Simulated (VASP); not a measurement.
AlC3H9, in a box:

```xyz
13
Lattice="15.2820 0.0000 0.0000 0.0000 15.7820 0.0000 0.0000 0.0000 16.2820" Properties=species:S:1:pos:R:3 pbc="T T T"
Al    7.6498    7.9398    8.1439
C     8.3972    6.6063    9.3788
C     6.0567    8.9743    8.6468
C     8.4934    8.2419    6.3949
H     9.2264    6.0338    8.9360
H     8.7817    7.0850   10.2958
H     7.6318    5.8867    9.7140
H     5.9267    9.8765    8.0295
H     5.1409    8.3699    8.5250
H     6.0776    9.2847    9.7039
H     7.8253    7.9261    5.5750
H     9.4415    7.6965    6.2727
H     8.6937    9.3125    6.2216
```

Base run:

```yaml
Program: VASP 6.6.1
Functional: PBE
Potentials_or_basis: VASP PAW PBE potentials, release 64 (Al, C, H)
Cutoff: 400 eV
k_mesh: 1 × 1 × 1
Occupations: gaussian, width 0.01 eV
Spin: no spin polarisation
```

Its results: gap between the frontier levels 5.06 eV; largest force 0.053 eV/Å.

Question: The run is repeated on the same cell with these changes: functional from PBE to optB86b-vdW. What comes out?

Answer: Gap between the frontier levels 5.01 eV; largest force 0.073 eV/Å.

Caveats: the PAW data sets were made with another functional, which shifts forces and pressure a little (some runs).

Wall time of the runs with 13 atoms in the input: PBE single point, 43 s; optB86b-vdW single point, 11 min. They ran on 4 MPI ranks of Intel Xeon 6975P-C (Granite Rapids). Launch command: `mpirun -np 4 vasp_gam > vasp.out`. The times give a sense of scale, and aren't a controlled comparison. The hosts were shared with other jobs, which can slow a run.
